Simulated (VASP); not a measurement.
All values below come from LDA (Ceperley-Alder, Perdew-Zunger), VASP's LDA PAW potentials (set 64) (plane waves; VASP).

Input for VASP

KPOINTS:
```
Automatic mesh
0
Gamma
6 6 5
0 0 0
```

**POSCAR**
```
SiO2
1
    2.4795798635    -4.2947584185     0.0000000000
    2.4795798635     4.2947584185     0.0000000000
    0.0000000000     0.0000000000     5.4930214702
Si O
3 6
Direct
  0.0000000000   0.4641151938   0.3333330000
  0.5358848062   0.5358848062   0.0000000000
  0.4641151938   0.0000000000   0.6666670000
  0.2764847376   0.4109848827   0.2207272615
  0.5890151173   0.8654998550   0.8873942615
  0.7235152624   0.1345001450   0.4459387385
  0.8654998550   0.5890151173   0.1126057385
  0.4109848827   0.2764847376   0.7792727385
  0.1345001450   0.7235152624   0.5540612615
```

### INCAR
```
SYSTEM = SiO2
PREC = Accurate
ENCUT = 620
EDIFF = 1E-6
NELM = 100
ALGO = Normal
LREAL = .FALSE.
LASPH = .TRUE.
ISMEAR = 0
SIGMA = 0.05
LWAVE = .FALSE.
LCHARG = .FALSE.
IBRION = 2
ISIF = 4
NSW = 40
EDIFFG = -0.005
```

POTCAR, in this order: Si O (LDA.64 set). Program: vasp_std.

Output

OSZICAR:
```
...
DAV:   1    -0.779153131790E+02   -0.17008E-03   -0.15674E-02  1576   0.881E-01    0.238E-02
DAV:   2    -0.779153339268E+02   -0.20748E-04   -0.29408E-04  1826   0.113E-01    0.145E-02
DAV:   3    -0.779153293812E+02    0.45455E-05   -0.46493E-06  1647   0.180E-02    0.773E-03
DAV:   4    -0.779153277617E+02    0.16195E-05   -0.54813E-06  1806   0.185E-02    0.134E-03
DAV:   5    -0.779153278312E+02   -0.69532E-07   -0.99607E-07  1043   0.755E-03
  17 F= -.77915328E+02 E0= -.77915328E+02  d E =-.185478E-03
       N       E                     dE             d eps       ncg     rms          rms(c)
DAV:   1    -0.779156860126E+02   -0.35825E-03   -0.14066E-01  1566   0.264E+00    0.722E-02
DAV:   2    -0.779158705907E+02   -0.18458E-03   -0.26352E-03  1826   0.340E-01    0.432E-02
DAV:   3    -0.779158294533E+02    0.41137E-04   -0.42937E-05  1831   0.543E-02    0.227E-02
DAV:   4    -0.779158151320E+02    0.14321E-04   -0.45764E-05  1806   0.534E-02    0.382E-03
DAV:   5    -0.779158157155E+02   -0.58347E-06   -0.83817E-06  1806   0.210E-02
  18 F= -.77915816E+02 E0= -.77915816E+02  d E =-.673362E-03
       N       E                     dE             d eps       ncg     rms          rms(c)
DAV:   1    -0.779159641657E+02   -0.14903E-03   -0.56252E-01  1566   0.528E+00    0.144E-01
DAV:   2    -0.779167043227E+02   -0.74016E-03   -0.10550E-02  1826   0.679E-01    0.863E-02
DAV:   3    -0.779165403908E+02    0.16393E-03   -0.17167E-04  1826   0.108E-01    0.454E-02
DAV:   4    -0.779164832474E+02    0.57143E-04   -0.18231E-04  1806   0.107E-01    0.762E-03
DAV:   5    -0.779164855285E+02   -0.22811E-05   -0.33043E-05  1806   0.414E-02    0.481E-03
DAV:   6    -0.779164852912E+02    0.23729E-06   -0.63323E-07  1173   0.546E-03
  19 F= -.77916485E+02 E0= -.77916485E+02  d E =-.134294E-02
       N       E                     dE             d eps       ncg     rms          rms(c)
DAV:   1    -0.779144955805E+02    0.19899E-02   -0.22505E+00  1566   0.106E+01    0.287E-01
DAV:   2    -0.779174896633E+02   -0.29941E-02   -0.42357E-02  1826   0.136E+00    0.173E-01
DAV:   3    -0.779168424674E+02    0.64720E-03   -0.68421E-04  1826   0.216E-01    0.917E-02
DAV:   4    -0.779166107574E+02    0.23171E-03   -0.72933E-04  1806   0.214E-01    0.152E-02
DAV:   5    -0.779166199738E+02   -0.92164E-05   -0.13244E-04  1801   0.818E-02    0.105E-02
DAV:   6    -0.779166191935E+02    0.78026E-06   -0.27711E-06  1418   0.103E-02
  20 F= -.77916619E+02 E0= -.77916619E+02  d E =-.147684E-02
       N       E                     dE             d eps       ncg     rms          rms(c)
DAV:   1    -0.779163714057E+02    0.24857E-03   -0.40501E-01  1566   0.448E+00    0.121E-01
DAV:   2    -0.779169078110E+02   -0.53641E-03   -0.75628E-03  1826   0.575E-01    0.734E-02
DAV:   3    -0.779167929248E+02    0.11489E-03   -0.12098E-04  1826   0.908E-02    0.390E-02
DAV:   4    -0.779167516771E+02    0.41248E-04   -0.12996E-04  1806   0.904E-02    0.648E-03
DAV:   5    -0.779167534464E+02   -0.17692E-05   -0.24747E-05  1806   0.365E-02    0.401E-03
DAV:   6    -0.779167531671E+02    0.27928E-06   -0.49378E-07  1168   0.541E-03
  21 F= -.77916753E+02 E0= -.77916753E+02  d E =-.161081E-02
       N       E                     dE             d eps       ncg     rms          rms(c)
DAV:   1    -0.779168437441E+02   -0.90298E-04   -0.18819E-01  1566   0.307E+00    0.840E-02
DAV:   2    -0.779171568754E+02   -0.31313E-03   -0.37295E-03  1796   0.404E-01    0.422E-02
DAV:   3    -0.779171250326E+02    0.31843E-04   -0.43981E-05  1831   0.539E-02    0.251E-02
DAV:   4    -0.779171089684E+02    0.16064E-04   -0.52197E-05  1816   0.597E-02    0.469E-03
DAV:   5    -0.779171098588E+02   -0.89037E-06   -0.11969E-05  1806   0.239E-02    0.464E-03
DAV:   6    -0.779171097428E+02    0.11600E-06   -0.27925E-07  1088   0.403E-03
  22 F= -.77917110E+02 E0= -.77917110E+02  d E =-.356576E-03
       N       E                     dE             d eps       ncg     rms          rms(c)
DAV:   1    -0.779169024409E+02    0.20742E-03   -0.31825E-01  1566   0.400E+00    0.110E-01
DAV:   2    -0.779174315180E+02   -0.52908E-03   -0.63067E-03  1801   0.526E-01    0.547E-02
DAV:   3    -0.779173773582E+02    0.54160E-04   -0.74499E-05  1831   0.702E-02    0.323E-02
DAV:   4    -0.779173504490E+02    0.26909E-04   -0.87549E-05  1821   0.772E-02    0.604E-03
DAV:   5    -0.779173519472E+02   -0.14983E-05   -0.19982E-05  1821   0.309E-02    0.599E-03
DAV:   6    -0.779173517520E+02    0.19520E-06   -0.48668E-07  1118   0.536E-03
  23 F= -.77917352E+02 E0= -.77917352E+02  d E =-.598585E-03
       N       E                     dE             d eps       ncg     rms          rms(c)
DAV:   1    -0.779153279589E+02    0.20240E-02   -0.12731E+00  1566   0.799E+00    0.220E-01
DAV:   2    -0.779174367943E+02   -0.21088E-02   -0.25040E-02  1801   0.105E+00    0.109E-01
DAV:   3    -0.779172208661E+02    0.21593E-03   -0.29610E-04  1831   0.140E-01    0.642E-02
DAV:   4    -0.779171141381E+02    0.10673E-03   -0.34311E-04  1821   0.153E-01    0.118E-02
DAV:   5    -0.779171202053E+02   -0.60672E-05   -0.78214E-05  1821   0.610E-02    0.117E-02
DAV:   6    -0.779171194087E+02    0.79662E-06   -0.20617E-06  1182   0.113E-02
  24 F= -.77917119E+02 E0= -.77917119E+02  d E =-.366242E-03
       N       E                     dE             d eps       ncg     rms          rms(c)
DAV:   1    -0.779163955186E+02    0.72469E-03   -0.69242E-01  1566   0.589E+00    0.158E-01
DAV:   2    -0.779175540875E+02   -0.11586E-02   -0.13848E-02  1796   0.777E-01    0.814E-02
DAV:   3    -0.779174399895E+02    0.11410E-03   -0.16373E-04  1826   0.103E-01    0.486E-02
DAV:   4    -0.779173800572E+02    0.59932E-04   -0.19717E-04  1806   0.116E-01    0.945E-03
DAV:   5    -0.779173832234E+02   -0.31662E-05   -0.45755E-05  1816   0.466E-02    0.911E-03
DAV:   6    -0.779173829274E+02    0.29600E-06   -0.62908E-07  1128   0.560E-03
  25 F= -.77917383E+02 E0= -.77917383E+02  d E =-.629760E-03
       N       E                     dE             d eps       ncg     rms          rms(c)
DAV:   1    -0.779172197317E+02    0.16349E-03   -0.82161E-02  1576   0.203E+00    0.122E-01
DAV:   2    -0.779173008584E+02   -0.81127E-04   -0.20049E-03  1816   0.303E-01    0.538E-02
DAV:   3    -0.779172429134E+02    0.57945E-04   -0.57289E-05  1826   0.644E-02    0.242E-02
DAV:   4    -0.779172316937E+02    0.11220E-04   -0.42852E-05  1811   0.491E-02    0.403E-03
DAV:   5    -0.779172318895E+02   -0.19581E-06   -0.66280E-06  1796   0.186E-02
  26 F= -.77917232E+02 E0= -.77917232E+02  d E =0.151038E-03
       N       E                     dE             d eps       ncg     rms          rms(c)
DAV:   1    -0.779174010330E+02   -0.16934E-03   -0.42612E-02  1576   0.146E+00    0.858E-02
DAV:   2    -0.779174447429E+02   -0.43710E-04   -0.10523E-03  1811   0.219E-01    0.389E-02
DAV:   3    -0.779174146847E+02    0.30058E-04   -0.29356E-05  1826   0.462E-02    0.178E-02
DAV:   4    -0.779174085757E+02    0.61090E-05   -0.22673E-05  1811   0.359E-02    0.283E-03
DAV:   5    -0.779174086807E+02   -0.10493E-06   -0.34352E-06  1551   0.134E-02
  27 F= -.77917409E+02 E0= -.77917409E+02  d E =-.257533E-04
       N       E                     dE             d eps       ncg     rms          rms(c)
DAV:   1    -0.779175303915E+02   -0.12182E-03   -0.60509E-02  1576   0.177E+00    0.874E-02
DAV:   2    -0.779175412080E+02   -0.10816E-04   -0.10683E-03  1824   0.217E-01    0.472E-02
DAV:   3    -0.779174984795E+02    0.42728E-04   -0.42102E-05  1898   0.525E-02    0.154E-02
DAV:   4    -0.779174940415E+02    0.44380E-05   -0.13454E-05  1801   0.276E-02    0.332E-03
DAV:   5    -0.779174940525E+02   -0.10934E-07   -0.11296E-06  1098   0.848E-03
  28 F= -.77917494E+02 E0= -.77917494E+02  d E =-.853718E-04
```

### OUTCAR
```
------------------------ aborting loop because EDIFF is reached ----------------------------------------
  FORCE on cell =-STRESS in cart. coord.  units (eV):
  Direction    XX          YY          ZZ          XY          YZ          ZX
  --------------------------------------------------------------------------------------
  Total       -1.3366440     -1.3366440     -1.3680987      0.0000000      0.0000000      0.0000000
  in kB      -18.3049357    -18.3049361    -18.7356976      0.0000000      0.0000000      0.0000000
  external PRESSURE =     -18.4485231 kB  Pullay stress =       0.0000000 kB
  volume of cell :      116.99
      direct lattice vectors                 reciprocal lattice vectors
     2.486408304 -4.306585558 -0.000000000     0.201093279 -0.116101258 -0.000000000
     2.486408304  4.306585558  0.000000000     0.201093279  0.116101258  0.000000000
    -0.000000000 -0.000000000  5.462891936    -0.000000000 -0.000000000  0.183053227
 POSITION                                       TOTAL-FORCE (eV/Angst)
 -----------------------------------------------------------------------------------
      3.66773     -2.26047      1.82096        -0.000035     -0.000060     -0.000000
      2.61017     -0.00000      0.00000         0.000070      0.000000     -0.000000
      3.66773      2.26047      3.64193        -0.000035      0.000060      0.000000
      1.67582      0.67922      1.12714        -0.002367      0.000569      0.000283
      3.54669      1.11169      4.76907         0.000691     -0.002335      0.000283
      2.23672     -2.51568      2.51478         0.001677     -0.001765     -0.000283
      3.54669     -1.11169      0.69382         0.000691      0.002335     -0.000283
      1.67582     -0.67922      4.33575        -0.002367     -0.000569     -0.000283
      2.23672      2.51568      2.94811         0.001677      0.001765      0.000283
 -----------------------------------------------------------------------------------
    total drift:                               -0.001434      0.000972      0.000001
  FREE ENERGIE OF THE ION-ELECTRON SYSTEM (eV)
  ---------------------------------------------------
  free  energy   TOTEN  =       -77.9174940525 eV

  energy  without entropy=      -77.9174940525  energy(sigma->0) =      -77.91749405

 reached required accuracy - stopping structural energy minimisation
```
(Selected blocks of OUTCAR.)

**CONTCAR**
```
SiO2
   1.00000000000000
     2.4864083044447591   -4.3065855584029817   -0.0000000000000000
     2.4864083044447591    4.3065855584029817    0.0000000000000000
    -0.0000000000000000   -0.0000000000000000    5.4628919362956090
  Si              O
     3     6
Direct
     0.9999999999877002    0.4751132078971358    0.3333330000000032
     0.5248867921151639    0.5248867921151639    0.0000000000000000
     0.4751132078971358    0.9999999999877002    0.6666669999999968
     0.2581381193465199    0.4158536331887649    0.2063270773942608
     0.5841463668471545    0.8422844862943012    0.8729940773942574
     0.7418618806169356    0.1577155137063240    0.4603389226057384
     0.8422844862943012    0.5841463668471545    0.1270059226057425
     0.4158536331887649    0.2581381193465199    0.7936729226057394
     0.1577155137063240    0.7418618806169356    0.5396610773942613
```

The compound is SiO2 in the quartz structure. This cell is one point of a volume scan, at 1.06 of the reference volume. Symmetry was kept, so distortions that lower it aren't found.
